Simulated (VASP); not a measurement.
VASP runs on Fe3N (a trial cell in the D03 structure, space group Fm-3m) share one base input (PBE GGA, plane waves, VASP's PBE PAW potentials (set 64)) and change the settings named in each case.

### POSCAR
```
Fe3N
1
    0.0000000000     2.9466660000     2.9466660000
    2.9466660000     0.0000000000     2.9466660000
    2.9466660000     2.9466660000     0.0000000000
N Fe
1 3
Direct
  0.0000000000   0.0000000000   0.0000000000
  0.5000000000   0.5000000000   0.5000000000
  0.2500000000   0.2500000000   0.2500000000
  0.7500000000   0.7500000000   0.7500000000
```

**INCAR**
```
SYSTEM = Fe3N
PREC = Accurate
ENCUT = 520
EDIFF = 1E-6
NELM = 100
ALGO = Normal
LREAL = .FALSE.
LASPH = .TRUE.
ISMEAR = 0
SIGMA = 0.05
GGA = PE
LMAXMIX = 4
ISPIN = 2
MAGMOM = 0.0 4.0 4.0 4.0
LORBIT = 10
LWAVE = .FALSE.
LCHARG = .FALSE.
ISIF = 2
```

KPOINTS:
```
Automatic mesh
0
Gamma
6 6 6
0 0 0
```

POTCAR, in this order: N Fe (PBE.64 set). Program: vasp_std.

```json
[
 {"change": "base run", "E(σ→0) (eV/atom)": "-7.1346", "pressure (GPa)": "-17.49", "moment (μB)": "9.43", "−TS (eV)": "-0.0063"},
 {"change": "ISPIN = 1, the spin start removed", "E(σ→0) (eV/atom)": "-6.6323", "pressure (GPa)": "-38.87", "moment (μB)": "-", "−TS (eV)": "-0.0136"},
 {"change": "MAGMOM = 0 0 0 0", "E(σ→0) (eV/atom)": "-6.6323", "pressure (GPa)": "-38.86", "moment (μB)": "0.00", "−TS (eV)": "-0.0136"},
 {"change": "MAGMOM = 0.0 0.8 0.8 0.8", "E(σ→0) (eV/atom)": "-7.1300", "pressure (GPa)": "-13.51", "moment (μB)": "8.96", "−TS (eV)": "-0.0056"},
 {"change": "MAGMOM = 0.0 6.0 6.0 6.0", "E(σ→0) (eV/atom)": "-7.1346", "pressure (GPa)": "-17.59", "moment (μB)": "9.43", "−TS (eV)": "-0.0063"},
 {"change": "MAGMOM = 0.0 4.0 -4.0 4.0", "E(σ→0) (eV/atom)": "-7.0305", "pressure (GPa)": "-20.56", "moment (μB)": "2.39", "−TS (eV)": "-0.0067"},
 {"change": "NUPDOWN = 0", "E(σ→0) (eV/atom)": "-6.6323", "pressure (GPa)": "-38.85", "moment (μB)": "0.00", "−TS (eV)": "-0.0136"},
 {"change": "NUPDOWN = 1", "E(σ→0) (eV/atom)": "-6.6587", "pressure (GPa)": "-37.75", "moment (μB)": "1.00", "−TS (eV)": "-0.0168"},
 {"change": "NUPDOWN = 2", "E(σ→0) (eV/atom)": "-6.7930", "pressure (GPa)": "-32.67", "moment (μB)": "2.00", "−TS (eV)": "-0.0136"},
 {"change": "NUPDOWN = 10", "E(σ→0) (eV/atom)": "-7.1164", "pressure (GPa)": "-15.03", "moment (μB)": "10.00", "−TS (eV)": "-0.0066"},
 {"change": "NUPDOWN = 12", "E(σ→0) (eV/atom)": "-6.6286", "pressure (GPa)": "-2.24", "moment (μB)": "12.00", "−TS (eV)": "-0.0065"}
]
```

Left out are runs that ran out of time, are held back, or changed the cell or the kind of run, fixed moments of cells without a moment, rows past the twelfth, gaps on odd meshes, pressures of charged cells and columns that move by less than the noise.

The structure was generated: Fe3N was put into the D03 type (Fm-3m), which need not be its known phase. The cell was not relaxed at this level.

NUPDOWN fixes only the total moment, not how it is shared among the Fe atoms. The runs at 0, 1 and 2 μB started from parallel moments and ended far above the run with one Fe moment reversed (2.39 μB), so they need not be the lowest states at their total moments. The start from 0.8 μB per Fe also ended in a slightly higher state than the base run.
